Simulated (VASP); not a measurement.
Computed with PBE GGA with D3 dispersion (zero damping), VASP's PBE PAW potentials (set 64) (plane waves; VASP). For the first row: Settings: 520 eV cut-off, 12×12×12 Γ-centred mesh, first-order Methfessel-Paxton smearing of 0.10 eV, potentials Ti_sv Co.

| system | energy (eV/atom) |
|---|---|
| TiCo (CsCl type) | -8.2557 |
| Ti (hcp) | -8.3015 |
| Co (hcp) | -7.3828 |

The references are the elements' solids at the same level; no temperature or zero-point terms are added.

Problem. What is the formation energy per atom of TiCo?

Solution. The references average (1×(-8.3015) + 1×(-7.3828))/2 = -7.8422 eV, so the formation energy is -8.2557 − (-7.8422) = -0.414 eV/atom.
